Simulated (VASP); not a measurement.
Bulk ZnSe (zinc blende) in a (001) film cell without vacuum, strained along one in-plane axis (a face diagonal of the cubic cell). The other in-plane axis is held fixed, the normal axis and ions are relaxed with PBEsol. Gaps from PBEsol in VASP (PAW), over mesh and path in the film cell's folded zone.

| strain (%) | gap (eV) |
|---|---|
| -1 | 1.198 |
| +1 | 1.186 |

Task: Take the line through the two rows and predict the gap at +2 %.

Result: The slope is -0.006 eV per cent, which gives 1.192 + (-0.006)(+2) = 1.18 eV. The run gave 1.14 eV, -0.04 eV from the line. The two rows lie on either side of zero strain, where the valence top is degenerate. Strain of either sign splits it, which bends the gap's course in a way that a line across zero can't follow.

The compound is ZnSe in the zinc blende structure.
